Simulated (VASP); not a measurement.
A convergence study with VASP on Ag (fcc): one setting is varied, all else stays as given below, so the limit is that of these other settings.

```xyz
1
Lattice="0.0000 2.0450 2.0450 2.0450 0.0000 2.0450 2.0450 2.0450 0.0000" Properties=species:S:1:pos:R:3 pbc="T T T"
Ag     0.0000     0.0000     0.0000
```

Calculation: LDA (Ceperley-Alder, Perdew-Zunger), VASP's LDA PAW potentials (set 64) (plane waves; VASP). The tightest run used: 550 eV cut-off, 25×25×25 Γ-centred mesh, first-order Methfessel-Paxton smearing of 0.10 eV, potentials Ag.

```tsv
setting	E (eV/atom)	pressure (GPa)	irreducible k-points
1×1×1 mesh	-11.4600	-85.39	1
2×2×2 mesh	-1.7033	16.57	3
3×3×3 mesh	-4.0762	-10.70	4
4×4×4 mesh	-3.5694	-6.43	8
5×5×5 mesh	-3.8748	-8.39	10
6×6×6 mesh	-3.6838	-6.76	16
7×7×7 mesh	-3.8064	-7.89	20
8×8×8 mesh	-3.7240	-6.93	29
9×9×9 mesh	-3.7745	-7.70	35
10×10×10 mesh	-3.7407	-7.14	47
11×11×11 mesh	-3.7577	-7.90	56
12×12×12 mesh	-3.7496	-7.35	72
```

These are the cheaper rows. Estimate the results at 25×25×25 mesh, and how far the last row shown lies from them.

```
quantity        tightest run  last row shown is off by
--------------  ------------  ------------------------
E (eV/atom)          -3.7539                    0.0043
pressure (GPa)         -7.50                      0.15
```

The compound is Ag in the fcc structure. The cell was not relaxed at this level.
